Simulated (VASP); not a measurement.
Computed with HSE06 screened hybrid, VASP's PBE PAW potentials (set 64) (plane waves; VASP 6.6.1).

Input for VASP

**KPOINTS**
```
Regular mesh
0
G
  1 1 1
0 0 0
```

INCAR:
```
SYSTEM=B33N32
PREC=Normal; ENCUT=400; LREAL=Auto
LASPH=.TRUE.; ISYM=0; NELECT=260.0
EDIFF=1E-5; NELM=50; NELMIN=4
ALGO=Normal
ISMEAR=0; SIGMA=0.05
GGA=PE; LHFCALC=.TRUE.; AEXX=0.25
HFSCREEN=0.2; PRECFOCK=Fast
ISIF=0
LWAVE=.FALSE.; LCHARG=.FALSE.
```

### POSCAR
```
B33N32
7.2488850
  0.9999999760   0.0000000000   0.0000000000
  0.0000000000   0.9999999760   0.0000000000
  0.0000000000   0.0000000000   0.9999999760
B N
33 32
Cartesian
  0.4993282209   0.0006394060   0.9963737724
  0.7510157293   0.2504465736   0.9987789867
  0.7487821824   0.9991333057   0.2468142521
  0.9984247118   0.9983254971   0.9945326064
  0.2501689627   0.2501877545   0.9965409561
  0.5009359519   0.5009529526   0.0010833266
  0.7512198320   0.7508874762   0.9980038543
  0.2480150632   0.9904605976   0.2400566426
  0.4964627713   0.2521391625   0.2522482845
  0.7547270100   0.4991391847   0.2468079650
  0.4975326240   0.9962170530   0.4947680257
  0.7510133029   0.2511622450   0.4965391377
  0.7490561038   0.0006051847   0.7466283241
  0.0004834962   0.4991329997   0.9975791676
  0.2508511680   0.7510947995   0.9994304971
  0.9933154605   0.2475119855   0.2424677294
  0.2552069213   0.4958750926   0.2536962928
  0.5009377238   0.7557389705   0.2455849271
  0.9945227606   0.9940153782   0.4965106437
  0.2119774378   0.2023666467   0.4665298462
  0.5079530386   0.5093658393   0.4893432442
  0.7532016791   0.7526790940   0.4975904417
  0.2496120225   0.9987546085   0.7477429276
  0.5058183624   0.2564366014   0.7589801018
  0.7534145455   0.5019059360   0.7499943500
  0.9992027267   0.7471892438   0.2467461296
  0.9964779261   0.4972669360   0.4968152841
  0.2514123674   0.7520308620   0.4961583715
  0.0001199001   0.2492084219   0.7473606016
  0.2543072410   0.5097395802   0.7616522743
  0.5022764690   0.7534746210   0.7499018055
  0.9999993310   0.7498764830   0.7474684138
  0.3409158483   0.3529760397   0.5001715290
  0.6240685305   0.1250198111   0.1228565687
  0.8743876506   0.3743613454   0.1189351007
  0.8719595582   0.1225833107   0.3710858695
  0.1226315254   0.1224224962   0.1178798366
  0.3755516132   0.3747307747   0.1238570105
  0.6267270390   0.6259833783   0.1238283172
  0.8747684707   0.8742277686   0.1218901035
  0.3713858759   0.1033003737   0.3594281420
  0.6343841286   0.3764425244   0.3714902109
  0.8757783149   0.6250893390   0.3723303573
  0.6215285340   0.1279755366   0.6212346269
  0.8754099135   0.3746738615   0.6240680122
  0.8737712482   0.1246516856   0.8713260267
  0.1255854609   0.6231344754   0.1236863767
  0.3749510927   0.8739243193   0.1173517945
  0.1082557783   0.3707940629   0.3637418047
  0.3777496770   0.6374924843   0.3705879702
  0.6268142538   0.8756388518   0.3718789387
  0.1144699303   0.1123816878   0.6236295761
  0.4036974544   0.4089117195   0.6664345032
  0.6334792730   0.6329680872   0.6236661024
  0.8737980512   0.8740762204   0.6217157861
  0.3749178699   0.1265161018   0.8716828202
  0.6315615000   0.3765649081   0.8798755094
  0.8770921811   0.6259364614   0.8734559468
  0.1221311153   0.8708830655   0.3705383208
  0.1271113258   0.6234235449   0.6224891993
  0.3752646707   0.8750322848   0.6237036717
  0.1260468783   0.3755994013   0.8726902371
  0.3766605590   0.6329388739   0.8811316643
  0.6262349496   0.8771028280   0.8730096479
  0.1247498597   0.8735310588   0.8721273860
```

POTCAR, in this order: B N (PBE.64 set). Program: vasp_gam. Read from the step before: WAVECAR.

Output of the run:

**OSZICAR**
```
       N       E                     dE             d eps       ncg     rms          rms(c)
DAV:   1    -0.635666573609E+03   -0.63567E+03   -0.79436E+00   326   0.839E+00    0.267E+00
DAV:   2    -0.635702884656E+03   -0.36311E-01   -0.12815E-01   380   0.946E-01    0.173E+00
DAV:   3    -0.635682751085E+03    0.20134E-01   -0.16863E-02   380   0.393E-01    0.964E-01
DAV:   4    -0.635677901312E+03    0.48498E-02   -0.78859E-03   372   0.222E-01    0.545E-01
DAV:   5    -0.635676608032E+03    0.12933E-02   -0.12631E-03   361   0.948E-02    0.309E-01
DAV:   6    -0.635676190815E+03    0.41722E-03   -0.38601E-04   361   0.568E-02    0.167E-01
DAV:   7    -0.635676073378E+03    0.11744E-03   -0.94074E-05   380   0.288E-02    0.895E-02
DAV:   8    -0.635676037435E+03    0.35942E-04   -0.19895E-05   233   0.158E-02    0.500E-02
DAV:   9    -0.635676027090E+03    0.10345E-04   -0.10291E-05   217   0.109E-02    0.270E-02
DAV:  10    -0.635676024500E+03    0.25897E-05   -0.23675E-06   201   0.482E-03
   1 F= -.63567602E+03 E0= -.63567602E+03  d E =-.691503E-17
```

### OUTCAR
```
------------------------ aborting loop because EDIFF is reached ----------------------------------------
  volume of cell :      380.90
      direct lattice vectors                 reciprocal lattice vectors
     7.248884826  0.000000000  0.000000000     0.137952254  0.000000000  0.000000000
     0.000000000  7.248884826  0.000000000     0.000000000  0.137952254  0.000000000
     0.000000000  0.000000000  7.248884826     0.000000000  0.000000000  0.137952254
  FREE ENERGIE OF THE ION-ELECTRON SYSTEM (eV)
  ---------------------------------------------------
  free  energy   TOTEN  =      -635.6760245005 eV

  energy  without entropy=     -635.6760245005  energy(sigma->0) =     -635.67602450

  exchange ACFDT corr.  =         0.00000000  see jH, gK, PRB 81, 115126
```
(Selected blocks of OUTCAR.)

**OUTCAR**
```
 val. band max:        9.7138742673   @ k =   0.0000   0.0000   0.0000

 cond. band min:      12.4284612079   @ k =   0.0000   0.0000   0.0000


 Fermi energy:        10.0136439149

 k-point     1 :       0.0000    0.0000    0.0000
  band No.  band energies     occupation
      1     -15.5922      2.00000
      2     -13.7400      2.00000
      3     -13.5970      2.00000
      4     -13.4972      2.00000
      5     -13.4522      2.00000
      6     -13.3935      2.00000
      7     -13.3481      2.00000
      8     -12.1157      2.00000
      9     -11.8666      2.00000
     10     -11.7718      2.00000
     11     -11.7419      2.00000
     12     -11.7295      2.00000
     13     -11.7163      2.00000
     14     -11.6690      2.00000
     15     -11.6580      2.00000
     16     -11.5882      2.00000
     17     -11.4653      2.00000
     18     -11.3956      2.00000
     19     -11.3605      2.00000
     20     -11.1483      2.00000
     21     -11.1246      2.00000
     22     -11.0991      2.00000
     23     -10.8400      2.00000
     24      -9.7043      2.00000
     25      -9.6080      2.00000
     26      -9.4695      2.00000
     27      -9.3779      2.00000
     28      -9.3498      2.00000
     29      -9.2952      2.00000
     30      -9.2501      2.00000
     31      -9.1729      2.00000
     32      -9.1185      2.00000
     33      -5.4289      2.00000
     34      -5.1576      2.00000
     35      -5.0673      2.00000
     36      -4.9916      2.00000
     37      -3.3617      2.00000
     38      -3.3433      2.00000
     39      -3.2738      2.00000
     40      -2.4621      2.00000
     41      -2.2430      2.00000
     42      -2.1834      2.00000
     43      -2.0238      2.00000
     44      -1.9761      2.00000
     45      -1.9359      2.00000
     46      -1.8972      2.00000
     47      -1.8297      2.00000
     48      -1.8098      2.00000
     49      -1.7846      2.00000
     50      -1.7458      2.00000
     51      -1.7187      2.00000
...
```

This is a single-point run: the ions and cell were held fixed, and the electronic loop converged.  The cell is charged, with a uniform compensating background. The supercell is sampled at Γ alone, which is coarse: total energies, pressure and levels can be off, energies of defects by several tenths of an eV.

The cell is a supercell with a defect, built from BN (zinc blende): B_i, charge -1. The cell's shape comes from a PBE relaxation. The run is not spin-polarised, so no state with unpaired spins was tried.
